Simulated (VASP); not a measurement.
Computed with r2SCAN meta-GGA, VASP's PBE PAW potentials (set 64) (plane waves; VASP).

VASP ran on this input.

### POSCAR
```
HCl
1.0
  2.9864559590  -2.4837420617   0.0000000000
  2.9864559590   2.4837420617   0.0000000000
  0.0000000000   0.0000000000   5.0926887250
H Cl
2 2
Cartesian
  2.9864559590  -2.1980440267   0.8937102248
  2.9864559590   2.1980440267   3.4400545873
  2.9864559590  -1.2745920584   5.0647355835
  2.9864559590   1.2745920584   2.5183912210
```

**INCAR**
```
! general
SYSTEM   =  HCl
PREC     =  Accurate
ENCUT    =  400
LREAL    =  .FALSE.
LASPH    =  .TRUE.

! electronic loop
EDIFF    =  1E-6
NELM     =  100
ALGO     =  Normal
LMIXTAU  =  .TRUE.

! smearing
ISMEAR   =  0
SIGMA    =  0.05

! functional
METAGGA  =  R2SCAN

! ions
IBRION   =  2
NSW      =  60
ISIF     =  3
EDIFFG   =  -0.02

! output
LWAVE    =  .FALSE.
LCHARG   =  .FALSE.
```

**KPOINTS**
```
Regular mesh
0
G
  5 5 4
```

POTCAR, in this order: H Cl (PBE.64 set). Program: vasp_std.

### Question
What will the output report for the number of irreducible k-points (NKPTS), number of bands (NBANDS), largest plane-wave count, number of space-group operations, FFT grid (NGX, NGY, NGZ)?

### Answer

- number of irreducible k-points (NKPTS) = 27
- number of bands (NBANDS) = 12
- largest plane-wave count = 1397
- number of space-group operations = 4
- FFT grid (NGX, NGY, NGZ) = 28 × 28 × 36

The structure comes from a measured HCl entry (Cmc2_1) of the Crystallography Open Database, whose conditions weren't checked. This run relaxes it. Symmetry was kept, so distortions that lower it aren't found. The start is the result of an earlier pass.
